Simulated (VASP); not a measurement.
```xyz
2
Lattice="4.5042 0.0000 0.0000 0.0000 4.5762 0.0000 0.0000 0.0000 4.6052" Properties=species:S:1:pos:R:3 pbc="T T T"
Cs     0.0000     0.0000     0.0000
I      2.3046     2.2881     2.3026
```

The base run (VASP): PBE GGA, plane waves, VASP's PBE PAW potentials (set 64). Run with 400 eV cut-off, 5×5×5 Γ-centred mesh, Gaussian smearing of 0.050 eV, potentials Cs_sv I.

The base run took about 8 core-seconds. The timings are rough (shared machines, no repeats); factors under 2 mean little.

Pressures at a finite cut-off, here 400 eV, hold a Pulay part, which wasn't tested here.

```csv
setting,cost over the base run,electronic steps,pressure (GPa)
base run,reference,12,0.84
IVDW = 13,within a factor of 2,12,0.16
GGA = RE,within a factor of 2,13,1.83
GGA = AM,within a factor of 2,13,0.42
"AGGAC = 0.0, GGA = BO, LUSE_VDW = .TRUE., PARAM1 = 0.1833333333, PARAM2 = 0.22",about 3 times,12,-0.10
"GGA removed, LMIXTAU = .TRUE., METAGGA = R2SCAN",about 5 times,19,0.45
"GGA removed, LMIXTAU = .TRUE., METAGGA = TPSS",about 6 times,18,0.72
```

Left out are runs that failed, have no time on record or changed the cell.

The compound is CsI in the CsCl type structure. The cell was not relaxed at this level, it is distorted from the ideal structure.
